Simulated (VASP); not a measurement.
# CaMg (Fm-3m) in VASP: notebook

Runs on CaMg. Level: r2SCAN. Tasks: single point, relaxation of cell and atoms.

Program: VASP 6.6.1. These are calculated values, not measurements. Logs are shortened: lines on timing, memory, paths and dates and some standing lists are left out, and cuts for length are marked.

### 1 The cell of the first run

It takes space group Fm-3m (No. 225, cubic). Conventional cell: a = 6.565 Å, b = 6.565 Å, c = 6.565 Å, α = 90.00°, β = 90.00°, γ = 90.00°. Ca (site symmetry m-3m) has 6 Mg at 3.28 Å within 4.3 Å. Within 4.3 Å of Mg (site symmetry m-3m) lie 6 Ca at 3.28 Å.

### 2 Single point, r2SCAN

POSCAR reads:

```
CaMg
1.0
    0.0000000000      3.2825627783      3.2825627783
    3.2825627783      0.0000000000      3.2825627783
    3.2825627783      3.2825627783      0.0000000000
Ca Mg
1 1
Direct
    0.0000000000      0.0000000000      0.0000000000
    0.5000000000      0.5000000000      0.5000000000
```

INCAR.step1 reads:

```
SYSTEM = CaMg
PREC = Accurate ; ENCUT = 520
ISMEAR = 0 ; SIGMA = 0.05
LREAL = .FALSE. ; LASPH = .TRUE.
NELM = 60 ; NBANDS = 13
GGA = PE ; ALGO = Normal
EDIFF = 1E-4 ; LWAVE = .TRUE.
LCHARG = .FALSE.
```

INCAR.step2 reads:

```
SYSTEM = CaMg
PREC = Accurate ; ENCUT = 520
EDIFF = 1E-7 ; ISMEAR = 0
SIGMA = 0.05 ; LREAL = .FALSE.
LASPH = .TRUE. ; NELM = 60
ALGO = Normal ; ISIF = 2
LWAVE = .FALSE. ; LCHARG = .FALSE.
METAGGA = R2SCAN ; LMIXTAU = .TRUE.
NBANDS = 13 ; ISTART = 1
```

KPOINTS reads:

```
regular mesh
0
G
  7 7 7
  0 0 0
```

Potentials or basis: VASP PAW PBE potentials, release 64 (Ca_sv, Mg).

Command:

```console
cat potpaw_PBE.64/Ca_sv/POTCAR potpaw_PBE.64/Mg/POTCAR > POTCAR
cp INCAR.step1 INCAR
mpirun -np 1 vasp_std > vasp.out
cp INCAR.step2 INCAR
mpirun -np 1 vasp_std > vasp.out
```

OUTCAR:

```text
SYSTEM = CaMg
   PREC = Accurate
   ENCUT = 520
   EDIFF = 1E-7
   ISMEAR = 0
   LREAL = .FALSE.
   LASPH = .TRUE.
   NELM = 60
   ISIF = 2
   METAGGA = R2SCAN
   ISTART = 1

 ion  position               nearest neighbor table
   1  0.000  0.000  0.000-   2 3.28   2 3.28   2 3.28   2 3.28   2 3.28   2 3.28
   2  0.500  0.500  0.500-   1 3.28   1 3.28   1 3.28   1 3.28   1 3.28   1 3.28

  LATTYP: Found a face centered cubic cell.
 ALAT       =     6.5651255566

  Lattice vectors:

 A1 = (   0.0000000000,   3.2825627783,   3.2825627783)
 A2 = (   3.2825627783,   0.0000000000,   3.2825627783)
 A3 = (   3.2825627783,   3.2825627783,   0.0000000000)

Analysis of symmetry for initial positions (statically):
=====================================================================
 Subroutine PRICEL returns:
 Original cell was already a primitive cell.

 Routine SETGRP: Setting up the symmetry group for a
 face centered cubic supercell.

 Subroutine GETGRP returns: Found 48 space group operations
 (whereof 48 operations were pure point group operations)
 out of a pool of 48 trial point group operations.

The static configuration has the point symmetry O_h .

Analysis of symmetry for dynamics (positions and initial velocities):
=====================================================================
 Subroutine PRICEL returns:
 Original cell was already a primitive cell.

 Routine SETGRP: Setting up the symmetry group for a
 face centered cubic supercell.

 Subroutine GETGRP returns: Found 48 space group operations
 (whereof 48 operations were pure point group operations)
 out of a pool of 48 trial point group operations.

The dynamic configuration has the point symmetry O_h .

 Subroutine INISYM returns: Found 48 space group operations
 (whereof 48 operations are pure point group operations),
 and found     1 'primitive' translations

----------------------------------------------------------------------------------------

                                     Primitive cell

  volume of cell :      70.7407

  direct lattice vectors                    reciprocal lattice vectors
     0.000000000  3.282562778  3.282562778    -0.152320011  0.152320011  0.152320011
     3.282562778  0.000000000  3.282562778     0.152320011 -0.152320011  0.152320011
     3.282562778  3.282562778  0.000000000     0.152320011  0.152320011 -0.152320011

  length of vectors
     4.642244800  4.642244800  4.642244800     0.263825999  0.263825999  0.263825999

  position of ions in fractional coordinates (direct lattice)
[... 83 lines left out ...]
   TEBEG  =    0.0;   TEEND  =   0.0 temperature during run
   PSTRESS=    0.0 pullay stress
   NELECT =      12.0000    total number of electrons
   NUPDOWN=      -1.0000    fix difference up-down
   EMIN   =  10.00;   EMAX   =-10.00  energy-range for DOS
   EFERMI =   0.00;   METHOD = LEGACY
   ISMEAR =     0;   SIGMA  =   0.05  broadening in eV -4-tet -1-fermi 0-gaus
   EFERMI_NEDOS =   21; number of points for ismear=-14 and -15
   IALGO  =     38    algorithm
   IMIX   =      4    mixing-type and parameters
     AMIX     =   0.40;   BMIX     =  1.00
     AMIX_MAG =   1.60;   BMIX_MAG =  1.00
  volume/ion in A,a.u.               =      35.37       238.69
  Fermi-wavevector in a.u.,A,eV,Ry     =   0.906245  1.712554 11.174189  0.821280
  Thomas-Fermi vector in A             =   2.029909
   LORBIT       =      0    0 simple, 1 ext, 2 COOP (PROOUT), +10 PAW based schemes
   METAGGA = R2SCAN    functional components
   LHFCALC =     F    Hartree Fock is set to
   AEXX    =    0.0000 exact exchange contribution
   IVDW    =     0    specifies the selected vdW correction
   LEPSILON=     F    determine dielectric tensor
   LRPA    =     F    only Hartree local field effects (RPA)
 non-spin polarized calculation
 Gauss-broadening in eV      SIGMA  =   0.05
  energy-cutoff  :      520.00
  volume of cell :       70.74
 maximum number of plane-waves:      1922
   NGX = 17   NGY = 17   NGZ = 17

 number of electron      12.0000002 magnetization

 Free energy of the ion-electron system (eV)
  ---------------------------------------------------
  ext. energy  EPLUGINS =         0.00000000
  ---------------------------------------------------
  free energy    TOTEN  =       -10.62112089 eV

  energy without entropy =      -10.61865876  energy(sigma->0) =      -10.61988983

 E-fermi :   1.7510     XC(G=0):  -8.2466

 val. band max:        1.7462684242   @ k =   0.2857   0.0000   0.0000
 cond. band min:       1.7718844285   @ k =  -0.4286   0.4286   0.0000
 fundamental gap:      0.0256160043
 Fermi energy:         1.7509666125

 k-point     1 :       0.0000    0.0000    0.0000
  band No.  band energies     occupation
      1     -41.9896      2.00000
      2     -22.0944      2.00000
      3     -22.0944      2.00000
      4     -22.0944      2.00000
      5      -3.4985      2.00000
      6       3.8638      0.00000
      7       3.8638      0.00000
      8       3.8638      0.00000
      9       4.4321      0.00000
     10       4.4321      0.00000
     11       6.4530      0.00000
     12       6.4530      0.00000
     13       6.4530      0.00000
[... 290 lines left out ...]
  band No.  band energies     occupation
      1     -41.9879      2.00000
      2     -22.1121      2.00000
      3     -22.1108      2.00000
      4     -22.1031      2.00000
      5      -0.3044      2.00000
      6       0.9731      2.00000
      7       0.9835      2.00000
      8       2.4885      0.00000
      9       4.6146      0.00000
     10       5.3090      0.00000
     11       5.4389      0.00000
     12       5.7697      0.00000
     13       6.2842      0.00000

------------------------ aborting loop because EDIFF is reached ----------------------------------------

  FORCE on cell =-STRESS in cart. coord.  units (eV):
  Direction    XX          YY          ZZ          XY          YZ          ZX
  --------------------------------------------------------------------------------------
  -------------------------------------------------------------------------------------
  Total        0.1105256      0.1105256      0.1105256      0.0000000      0.0000000     -0.0000000
  in kB        2.5032511      2.5032511      2.5032511      0.0000000      0.0000000     -0.0000000
  external PRESSURE =       2.5032511 kB  Pullay stress =       0.0000000 kB

 VOLUME and BASIS-vectors are now :
 -----------------------------------------------------------------------------
  energy-cutoff  :      520.00
  volume of cell :       70.74
      direct lattice vectors                 reciprocal lattice vectors
     0.000000000  3.282562778  3.282562778    -0.152320011  0.152320011  0.152320011
     3.282562778  0.000000000  3.282562778     0.152320011 -0.152320011  0.152320011
     3.282562778  3.282562778  0.000000000     0.152320011  0.152320011 -0.152320011

 POSITION                                       TOTAL-FORCE (eV/Angst)
 -----------------------------------------------------------------------------------
      0.00000      0.00000      0.00000        -0.000000      0.000000     -0.000000
      3.28256      3.28256      3.28256         0.000000      0.000000      0.000000
 -----------------------------------------------------------------------------------
    total drift:                               -0.000000      0.000000      0.000000

  FREE ENERGIE OF THE ION-ELECTRON SYSTEM (eV)
  ---------------------------------------------------
  free  energy   TOTEN  =       -10.6211208922 eV

  energy  without entropy=      -10.6186587610  energy(sigma->0) =      -10.61988983
```

OUTCAR.step1:

```text
SYSTEM = CaMg
   PREC = Accurate
   ENCUT = 520
   ISMEAR = 0
   LREAL = .FALSE.
   LASPH = .TRUE.
[... 534 lines left out ...]
      0.00000      0.00000      0.00000         0.000000      0.000000      0.000000
      3.28256      3.28256      3.28256         0.000000      0.000000     -0.000000
 -----------------------------------------------------------------------------------
    total drift:                               -0.000000      0.000000      0.000000

  FREE ENERGIE OF THE ION-ELECTRON SYSTEM (eV)
  ---------------------------------------------------
  free  energy   TOTEN  =        -2.9550346176 eV

  energy  without entropy=       -2.9512955121  energy(sigma->0) =       -2.95316506
```

OSZICAR.step1:

```text
N       E                     dE             d eps       ncg     rms          rms(c)
DAV:   1     0.685395675691E+02    0.68540E+02   -0.51713E+03   520   0.772E+02
DAV:   2    -0.876007592229E+00   -0.69416E+02   -0.68264E+02   585   0.195E+02
DAV:   3    -0.292716931074E+01   -0.20512E+01   -0.20145E+01   872   0.296E+01
DAV:   4    -0.299230152372E+01   -0.65132E-01   -0.65041E-01   609   0.443E+00
DAV:   5    -0.299424539605E+01   -0.19439E-02   -0.19435E-02   757   0.660E-01    0.263E+00
DAV:   6    -0.296333976400E+01    0.30906E-01   -0.40108E-02   625   0.164E+00    0.165E+00
DAV:   7    -0.295642784335E+01    0.69119E-02   -0.48791E-02   654   0.177E+00    0.194E-01
DAV:   8    -0.295503756960E+01    0.13903E-02   -0.45633E-03   605   0.672E-01    0.281E-02
DAV:   9    -0.295503461765E+01    0.29520E-05   -0.39559E-04   755   0.134E-01
   1 F= -.29550346E+01 E0= -.29531651E+01  d E =-.373911E-02
```

Wall time 84 s (1 thread of Intel Xeon 8481C, shared host); peak memory 0.23 GiB.

Results:

- Free energy: -10.6211 eV
- Pressure: 0.3 GPa
- Band gap on the k mesh: zero (bands 6 and 7 overlap by 2.88 eV)

Caveat: the PAW data sets were made with another functional, which shifts forces and pressure a little.

### 3 Relaxation of cell and atoms, r2SCAN

This run uses another cell than the first one, of 33.54 Å³/atom.

POSCAR reads:

```
CaMg
1.0
    0.0000000000      3.2250000000      3.2250000000
    3.2250000000      0.0000000000      3.2250000000
    3.2250000000      3.2250000000      0.0000000000
Ca Mg
1 1
Direct
    0.0000000000      0.0000000000      0.0000000000
    0.5000000000      0.5000000000      0.5000000000
```

INCAR.step1 reads:

```
SYSTEM = CaMg
ALGO     = Normal         ! electronic algorithm
EDIFF    = 1E-4           ! SCF threshold, eV
ENCUT    = 600            ! plane-wave cutoff, eV
GGA      = PE             ! functional
ISMEAR   = 0              ! smearing method
LASPH    = .TRUE.         ! aspherical terms in the spheres
LCHARG   = .FALSE.        ! write CHGCAR
LREAL    = .FALSE.        ! projectors in reciprocal space
LWAVE    = .TRUE.         ! write WAVECAR
NELM     = 80             ! most SCF steps
PREC     = Accurate       ! precision mode
SIGMA    = 0.05           ! smearing width, eV
```

INCAR.step2 reads:

```
SYSTEM = CaMg
ALGO     = Normal         ! electronic algorithm
EDIFF    = 1E-7           ! SCF threshold, eV
EDIFFG   = -0.03          ! ionic threshold
ENCUT    = 600            ! plane-wave cutoff, eV
IBRION   = 2              ! ionic algorithm
ISIF     = 3              ! what is computed and relaxed
ISMEAR   = 0              ! smearing method
ISTART   = 1            
LASPH    = .TRUE.         ! aspherical terms in the spheres
LCHARG   = .FALSE.        ! write CHGCAR
LMIXTAU  = .TRUE.       
LREAL    = .FALSE.        ! projectors in reciprocal space
LWAVE    = .FALSE.        ! write WAVECAR
METAGGA  = R2SCAN         ! meta-GGA
NELM     = 80             ! most SCF steps
NSW      = 50             ! ionic steps
PREC     = Accurate       ! precision mode
SIGMA    = 0.05           ! smearing width, eV
```

KPOINTS reads:

```
k-points
0
G
  7 7 7
  0 0 0
```

Potentials or basis: VASP PAW PBE potentials, release 64 (Ca_sv, Mg).

Command:

```console
cat potpaw_PBE.64/Ca_sv/POTCAR potpaw_PBE.64/Mg/POTCAR > POTCAR
cp INCAR.step1 INCAR
mpirun -np 1 vasp_std > vasp.out
cp INCAR.step2 INCAR
mpirun -np 1 vasp_std > vasp.out
```

It took 2.9 min on 1 thread of Intel Xeon 8481C, shared host; peak memory 0.25 GiB.

It converged, with:

```yaml
Free_energy: -10.6229 eV
Relaxed_volume: 35.92 Å³/atom
Relaxed_cell: a = 4.666 Å, b = 4.666 Å, c = 4.666 Å, α = 60.00°, β = 60.00°, γ = 60.00°
Space_group_after_relaxing_to_0.1_Å: Fm-3m (No. 225)
Energy_gained_by_relaxing: 9.8 meV/atom
Ionic_steps: 3
Pressure_after_relaxing: 0.0 GPa
Band_gap_on_the_k_mesh: zero (bands 6 and 7 overlap by 2.87 eV)
```

Step by step:
| step | energy change (eV) | largest force (eV/Å) | pressure (GPa) | volume (Å³) |
| --- | --- | --- | --- | --- |
| 1 | 0.0000 | 0.0000 | 1.44 | 67.08 |
| 2 | -0.0173 | 0.0000 | 0.46 | 70.05 |
| 3 | -0.0196 | 0.0000 | -0.04 | 71.84 |

Final structure:
```
CELL_PARAMETERS angstrom
0.00000 3.29955 3.29955
3.29955 0.00000 3.29955
3.29955 3.29955 0.00000
ATOMIC_POSITIONS crystal
Ca 0.00000 0.00000 0.00000
Mg 0.50000 0.50000 0.50000
```

Levels at points of the mesh, in eV from the Fermi level:
```
           k point  band 2  band 3  band 4  band 5  band 6  band 7  band 8  band 9  band 10
(0.00, 0.00, 0.00)  -23.89  -23.89  -23.89   -5.22    2.10    2.10    2.10    2.65     2.65
```

Caveat: the PAW data sets were made with another functional, which shifts forces and pressure a little.

The gap in the log of VASP goes by the Fermi energy; the results here count the filled bands.